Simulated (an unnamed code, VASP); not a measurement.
# Cross-check of TaS2 (zigzag TaS2 ribbon N=6 bare edges) between VASP and the unnamed code, part 2 of 3

Wanted: the spread between two codes on one cell, functional and k mesh. Of the first pair: The structure shown is the start of the unnamed-code relaxation below; VASP solves that cell, so the two are compared at the walk's first step.

VASP 6.6.1 and the unnamed code.

So far: The structure; the unnamed code: relaxation, PBE.

## Step 3: VASP: single point, PBE, start cell, pair 1

Level of this step: PBE, spin-polarised from a ferromagnetic start; plane waves and PAW (Ta_pv, S) (VASP).

The same cell, functional, mesh and smearing now go to VASP, with its own data sets.

Lines of VASP's logs that name or quote its potential files are left out.

INCAR

```
SYSTEM = TaS2
PREC = Accurate
ENCUT = 400
EDIFF = 1E-06
NELM = 200
ISMEAR = -1
SIGMA = 0.05
LREAL = .FALSE.
ALGO = Normal
GGA = PE
NBANDS = 97
ISPIN = 2
MAGMOM = 0.05 0.01 0.13 -0 0.07 0.04 0 0 0.01 0.01 0.22 0.22 0 0 0.01 0.01 0.02 0.02
LASPH = .TRUE.
LMAXMIX = 4
LORBIT = 11
LWAVE = .FALSE.
LCHARG = .FALSE.
ISIF = 2
GGA_COMPAT = .FALSE.
KPAR = 4
```

POSCAR

```
TaS2
1.0
   22.4270000000      0.0000000000      0.0000000000
    0.0000000000     10.1400000000      0.0000000000
    0.0000000000      0.0000000000      3.3400000000
Ta S
6 12
Direct
    0.1560618897      0.5000000000      0.0000000000
    0.4140121282      0.5000000000      0.0000000000
    0.6719623222      0.5000000000      0.0000000000
    0.2850370090      0.5000000000      0.5000000000
    0.5429872475      0.5000000000      0.5000000000
    0.8009374415      0.5000000000      0.5000000000
    0.3280287154      0.6548323471      0.0000000000
    0.3280287154      0.3451676529      0.0000000000
    0.5859789094      0.6548323471      0.0000000000
    0.5859789094      0.3451676529      0.0000000000
    0.8439291479      0.6548323471      0.0000000000
    0.8439291479      0.3451676529      0.0000000000
    0.1990535961      0.6548323471      0.5000000000
    0.1990535961      0.3451676529      0.5000000000
    0.4570038347      0.6548323471      0.5000000000
    0.4570038347      0.3451676529      0.5000000000
    0.7149540286      0.6548323471      0.5000000000
    0.7149540286      0.3451676529      0.5000000000
```

KPOINTS

```
Automatic mesh
0
Gamma
1 1 24
0 0 0
```

PAW data sets: Ta_pv and S (PBE family, release 64).

The run is started by

```console
$ mpirun -np 4 vasp_std
```

Numbers of over 12 decimals in the logs are rounded to 6 here.

Output:

```text
[banner, memory and clock lines left out]
running    4 mpi-ranks, on    1 nodes
 distrk:  each k-point on    1 cores,    4 groups
 distr:  one band on    1 cores,    1 groups

 POSCAR found type information on POSCAR TaS
 POSCAR found :  2 types and      18 ions
|                                                                             |
|               ----> ADVICE to this user running VASP <----                  |
|                                                                             |
|     You have a (more or less) 'large supercell' and for larger cells it     |
|     might be more efficient to use real-space projection operators.         |
|     Therefore, try LREAL= Auto in the INCAR file.                           |
|     Mind: For very accurate calculation, you might also keep the            |
|     reciprocal projection scheme (i.e. LREAL=.FALSE.).                      |
|                                                                             |

 LDA part: xc-table for (Slater+PW92), standard interpolation
 POSCAR, INCAR and KPOINTS ok, starting setup
 FFT: planning ... GRIDC
 FFT: planning ... GRID_SOFT
 FFT: planning ... GRID
 WAVECAR not read
 entering main loop
       N       E                     dE             d eps       ncg     rms          rms(c)
DAV:   1     0.913762660486E+03    0.91376E+03   -0.56854E+04  6092   0.967E+02
DAV:   2    -0.580127064038E+02   -0.97178E+03   -0.93742E+03  6355   0.249E+02
DAV:   3    -0.145196009747E+03   -0.87183E+02   -0.85913E+02  6216   0.706E+01
DAV:   4    -0.148066191577E+03   -0.28702E+01   -0.28495E+01  6584   0.135E+01
DAV:   5    -0.148152703630E+03   -0.86512E-01   -0.86298E-01  6648   0.237E+00    0.447E+01
DAV:   6    -0.143068279299E+03    0.50844E+01   -0.91416E+01  6192   0.227E+01    0.275E+01
DAV:   7    -0.159931227156E+03   -0.16863E+02   -0.23903E+02  7506   0.281E+01    0.232E+01
DAV:   8    -0.142896961464E+03    0.17034E+02   -0.10072E+02  6319   0.176E+01    0.145E+01
DAV:   9    -0.138473373358E+03    0.44236E+01   -0.48888E+01  6631   0.119E+01    0.892E+00
DAV:  10    -0.135862568267E+03    0.26108E+01   -0.20145E+01  6096   0.798E+00    0.559E+00
DAV:  11    -0.135308978183E+03    0.55359E+00   -0.83111E+00  6271   0.460E+00    0.320E+00
DAV:  12    -0.135117259466E+03    0.19172E+00   -0.18728E+00  6295   0.266E+00    0.229E+00
DAV:  13    -0.135153224969E+03   -0.35966E-01   -0.70828E-01  6096   0.165E+00    0.144E+00
DAV:  14    -0.135197025303E+03   -0.43800E-01   -0.14617E-01  6096   0.115E+00    0.949E-01
[...]
DAV:  51    -0.135254811090E+03   -0.42321E-04   -0.45835E-05  5816   0.783E-03    0.115E-02
DAV:  52    -0.135254867790E+03   -0.56700E-04   -0.24758E-05  5768   0.841E-03    0.190E-02
DAV:  53    -0.135254881885E+03   -0.14095E-04   -0.80553E-06  5552   0.440E-03    0.175E-02
DAV:  54    -0.135254886663E+03   -0.47779E-05   -0.16020E-05  5312   0.436E-03    0.107E-02
DAV:  55    -0.135254889101E+03   -0.24387E-05   -0.21477E-06  4478   0.253E-03    0.557E-03
DAV:  56    -0.135254891705E+03   -0.26033E-05   -0.92359E-06  4471   0.297E-03    0.355E-03
DAV:  57    -0.135254895055E+03   -0.33506E-05   -0.96394E-07  4142   0.170E-03    0.177E-03
DAV:  58    -0.135254895815E+03   -0.75948E-06   -0.41961E-06  4216   0.188E-03
   1 F= -.13525490E+03 E0= -.13520064E+03  d E =-.108509E+00  mag=     1.6024
```

From OUTCAR (step 3):

```text
ion  position               nearest neighbor table
   1  0.156  0.500  0.000-  13 2.49  14 2.49  13 2.49  14 2.49   4 3.34   4 3.34
   2  0.414  0.500  0.000-  15 2.49  16 2.49  15 2.49  16 2.49   7 2.49   8 2.49   4 3.34   4 3.34
                             5 3.34   5 3.34
   3  0.672  0.500  0.000-  17 2.49  18 2.49  17 2.49  18 2.49   9 2.49  10 2.49   5 3.34   5 3.34
                             6 3.34   6 3.34
   4  0.285  0.500  0.500-   7 2.49   8 2.49   7 2.49   8 2.49  13 2.49  14 2.49   2 3.34   2 3.34
                             1 3.34   1 3.34
   5  0.543  0.500  0.500-   9 2.49  10 2.49   9 2.49  10 2.49  15 2.49  16 2.49   3 3.34   3 3.34
                             2 3.34   2 3.34
   6  0.801  0.500  0.500-  11 2.49  12 2.49  11 2.49  12 2.49  17 2.49  18 2.49   3 3.34   3 3.34

  LATTYP: Found a simple orthorhombic cell.
 ALAT       =     3.3400000000
 B/A-ratio  =     3.0359281437
 C/A-ratio  =     6.7146706587

 Subroutine GETGRP returns: Found  4 space group operations
 (whereof  4 operations were pure point group operations)

The static configuration has the point symmetry C_2v.

 Found     13 irreducible k-points:

   k-points           NKPTS =     13   k-points in BZ     NKDIM =     13   number of bands    NBANDS=     97

   dimension x,y,z NGX =   150 NGY =   70 NGZ =   24
   dimension x,y,z NGXF=   300 NGYF=  140 NGZF=   48

   ENCUT  =  400.0 eV  29.40 Ry    5.42 a.u.  36.57 16.54  5.45*2*pi/ulx,y,z

   NELECT =     138.0000    total number of electrons

 k-points in reciprocal lattice and weights: Automatic mesh
   0.00000000  0.00000000  0.00000000       0.042
   0.00000000  0.00000000  0.04166667       0.083
   0.00000000  0.00000000  0.08333333       0.083
   0.00000000  0.00000000  0.12500000       0.083
   0.00000000  0.00000000  0.16666667       0.083
   0.00000000  0.00000000  0.20833333       0.083
   0.00000000  0.00000000  0.25000000       0.083
   0.00000000  0.00000000  0.29166667       0.083
   0.00000000  0.00000000  0.33333333       0.083
   0.00000000  0.00000000  0.37500000       0.083
   0.00000000  0.00000000  0.41666667       0.083
   0.00000000  0.00000000  0.45833333       0.083
   0.00000000  0.00000000  0.50000000       0.042

 average (electrostatic) potential at core
       1 -44.3246       2 -43.6546       3 -43.7327       4 -43.8333       5 -43.6761
       6 -43.9128       7 -91.8878       8 -91.8878       9 -91.7971      10 -91.7971
      11 -91.4560      12 -91.4560      13 -92.3825      14 -92.3825      15 -91.7543
      16 -91.7543      17 -91.8550      18 -91.8550

 E-fermi :  -0.6459

 spin component 1
 k-point     1 :       0.0000    0.0000    0.0000
  band No.  band energies     occupation
    ...
     65      -1.6518      1.00000
     66      -1.3834      1.00000
     67      -1.1654      0.99997
     68      -1.0782      0.99982
     69      -0.9056      0.99448
     70      -0.5021      0.05331
     71      -0.4686      0.02800
     72      -0.1183      0.00003
     73      -0.0466      0.00001
     74       0.1613      0.00000
    ...

 k-point     2 :       0.0000    0.0000    0.0417
  band No.  band energies     occupation
    ...
     65      -1.7257      1.00000
     66      -1.3227      1.00000
     67      -1.1748      0.99997
     68      -1.0249      0.99949
     69      -0.8836      0.99146
     70      -0.4999      0.05114
     71      -0.4897      0.04212
     72      -0.1323      0.00003
     73      -0.0096      0.00000
     74       0.1445      0.00000
    ...

 k-point     3 :       0.0000    0.0000    0.0833
  band No.  band energies     occupation
    ...
     65      -1.7220      1.00000
     66      -1.2036      0.99999
     67      -1.1875      0.99998
     68      -0.9191      0.99578
     69      -0.8391      0.97943
     70      -0.5563      0.14274
     71      -0.4863      0.03947
     72      -0.1728      0.00008
     73       0.0921      0.00000
     74       0.0930      0.00000
    ...

 k-point     4 :       0.0000    0.0000    0.1250
  band No.  band energies     occupation
    ...
     65      -1.6882      1.00000
     66      -1.2473      0.99999
     67      -1.0471      0.99967
     68      -0.8298      0.97535
     69      -0.8041      0.95942
     70      -0.6438      0.48935
     71      -0.4749      0.03168
     72      -0.2229      0.00021
     73       0.0053      0.00000
     74       0.2375      0.00000
    ...

 k-point     5 :       0.0000    0.0000    0.1667
  band No.  band energies     occupation
    ...
     66      -1.2872      1.00000
     67      -0.9451      0.99749
     68      -0.8723      0.98932
     69      -0.7561      0.90063
     70      -0.6896      0.70564
     71      -0.5009      0.05215
     72      -0.2633      0.00048
     73      -0.0577      0.00001
     74       0.3925      0.00000
     75       1.7710      0.00000
    ...

 k-point     6 :       0.0000    0.0000    0.2083
  band No.  band energies     occupation
    ...
     66      -1.3029      1.00000
     67      -1.0002      0.99916
     68      -0.8887      0.99228
     69      -0.7634      0.91295
     70      -0.7300      0.84309
     71      -0.4856      0.03891
     72      -0.3985      0.00705
     73       0.0433      0.00000
     74       0.5291      0.00000
     75       1.7658      0.00000
    ...

  Total       -3.8544434     -4.3392243     -7.3580839      0.0000000      0.0000000      0.0000000
  in kB       -8.1304887     -9.1530762    -15.5210004      0.0000000      0.0000000      0.0000000
  external PRESSURE =     -10.9348551 kB  Pullay stress =       0.0000000 kB

  energy-cutoff  :      400.00
  volume of cell :      759.55
      direct lattice vectors                 reciprocal lattice vectors
    22.427000000  0.000000000  0.000000000     0.044589111  0.000000000  0.000000000
     0.000000000 10.140000000  0.000000000     0.000000000  0.098619329  0.000000000
     0.000000000  0.000000000  3.340000000     0.000000000  0.000000000  0.299401198

 POSITION                                       TOTAL-FORCE (eV/Angst)
 -----------------------------------------------------------------------------------
      3.50000      5.07000      0.00000         3.087424     -0.000000      0.000000
      9.28505      5.07000      0.00000         0.049627     -0.000000      0.000000
     15.07010      5.07000      0.00000        -0.388434     -0.000000      0.000000
      6.39253      5.07000      1.67000        -0.256459     -0.000000      0.000000
     12.17757      5.07000      1.67000        -0.051520     -0.000000      0.000000
     17.96262      5.07000      1.67000         0.855878     -0.000000      0.000000
      7.35670      6.64000      0.00000        -0.075959     -0.157508      0.000000
      7.35670      3.50000      0.00000        -0.075959      0.157508      0.000000
     13.14175      6.64000      0.00000         0.026918     -0.146963      0.000000
     13.14175      3.50000      0.00000         0.026918      0.146963     -0.000000
     18.92680      6.64000      0.00000        -0.252346     -0.841401      0.000000
     18.92680      3.50000      0.00000        -0.252346      0.841401     -0.000000
      4.46417      6.64000      1.67000        -1.365908     -0.111866      0.000000
      4.46417      3.50000      1.67000        -1.365908      0.111866      0.000000
     10.24923      6.64000      1.67000         0.018423     -0.104053      0.000000
     10.24923      3.50000      1.67000         0.018423      0.104053     -0.000000
     16.03427      6.64000      1.67000         0.000613     -0.097707      0.000000
     16.03427      3.50000      1.67000         0.000613      0.097707      0.000000
 -----------------------------------------------------------------------------------
    total drift:                               -0.000804      0.000000      0.000000

  FREE ENERGIE OF THE ION-ELECTRON SYSTEM (eV)
  ---------------------------------------------------
  free  energy   TOTEN  =      -135.2548958148 eV

  energy  without entropy=     -135.1463867433  energy(sigma->0) =     -135.20064128

 total charge
# of ion       s       p       d       tot
------------------------------------------
    1        0.290   6.097   2.319   8.706
    2        0.294   6.206   2.277   8.777
    3        0.296   6.205   2.278   8.779
    4        0.290   6.199   2.285   8.773
    5        0.295   6.207   2.272   8.775
    6        0.308   6.203   2.203   8.713
    7        1.351   2.376   0.000   3.727
    8        1.351   2.376   0.000   3.727
    9        1.352   2.376   0.000   3.728
   10        1.352   2.376   0.000   3.728
   11        1.361   2.316   0.000   3.677
   12        1.361   2.316   0.000   3.677
   13        1.349   2.360   0.000   3.709
   14        1.349   2.360   0.000   3.709
   15        1.351   2.378   0.000   3.729
   16        1.351   2.378   0.000   3.729
   17        1.354   2.372   0.000   3.726
   18        1.354   2.372   0.000   3.726
--------------------------------------------------
tot         18.009  65.472  13.634  97.115

 magnetization (x)
# of ion       s       p       d       tot
------------------------------------------
    1       -0.001  -0.001  -0.006  -0.007
    2       -0.000  -0.001  -0.042  -0.043
    3        0.005   0.010   0.295   0.309
    4       -0.000  -0.000  -0.004  -0.005
    5        0.002   0.003   0.068   0.073
    6        0.000   0.005   0.134   0.139
    7       -0.000  -0.001   0.000  -0.001
    8       -0.000  -0.001   0.000  -0.001
    9        0.001   0.009   0.000   0.009
   10        0.001   0.009   0.000   0.009
   11        0.006   0.222   0.000   0.228
   12        0.006   0.222   0.000   0.228
   13       -0.000   0.000   0.000   0.000
   14       -0.000   0.000   0.000   0.000
   15        0.000   0.002   0.000   0.002
   16        0.000   0.002   0.000   0.002
   17        0.002   0.020   0.000   0.022
   18        0.002   0.020   0.000   0.022
--------------------------------------------------
tot          0.022   0.521   0.445   0.988

[... 6 further parts left out ...]
```

## Step 4: Side by side

Known differences besides the potentials themselves: VASP starts from the moments at which the unnamed code ended; the data sets hold 150 valence electrons in the unnamed code (on its default PAW (the set named soft_2) files) and 138 in VASP; the cutoff is 420 eV in the unnamed code and 400 eV in VASP. Total energies have different zeros and are not compared.

Forces on 7 of the 18 atoms, those with the largest forces and the largest differences (eV/Å; atoms numbered as in POSCAR):

| atom | unnamed code x, y, z | VASP x, y, z |
| --- | --- | --- |
| Ta1 | 2.849, 0.000, 0.000 | 3.087, 0.000, 0.000 |
| Ta3 | -0.403, 0.000, 0.000 | -0.388, 0.000, 0.000 |
| Ta6 | 0.872, 0.000, 0.000 | 0.856, 0.000, 0.000 |
| S11 | -0.262, -0.847, 0.000 | -0.252, -0.841, 0.000 |
| S12 | -0.262, 0.847, 0.000 | -0.252, 0.841, 0.000 |
| S13 | -1.266, -0.057, 0.000 | -1.366, -0.112, 0.000 |
| S14 | -1.266, 0.057, 0.000 | -1.366, 0.112, 0.000 |

The forces differ by 40 meV/Å r.m.s., which is 7.4 % of the r.m.s. force of 0.543 eV/Å (both taken over all components). Moments aren't recorded for both runs of this pair, so they may hold unlike magnetic states.

## Step 5: Other set-ups

Further runs change the set-up of one program: the unnamed code's method, potentials or start, or VASP's data sets, cutoff or form of LDA. The table gives that difference for each run.

| run | r.m.s. force difference (meV/Å) |
| --- | --- |
| as above | 40 |
| VASP with the data sets Ta_sv_GW and S | 11 |

## Step 6: unnamed code: relaxation, PBE

This run makes the geometry at which the two programs are then compared. The cell compared in this pair holds 752.89 Å³, against 759.55 Å³ for the pair before.

The structure compared here is the end of the unnamed-code relaxation.

This is the run of step 2 again, met here at its other cell.

(Part 2 of 3 ends here.)

[Lines on the potential files, build, host, timing and source positions are cut from VASP's logs without a mark.]

[Logs are printed without paths, hosts, clocks, repeated set-up lines and the standing remarks that a program may print on its own settings, such as how far it seeks lower states.]

[Hosts, paths, dates, database ids (printed as entryN), source tags and the programs' standing remarks are cut or masked in the printed files.]

[VASP runs that did not converge can be left out without a line of their own.]
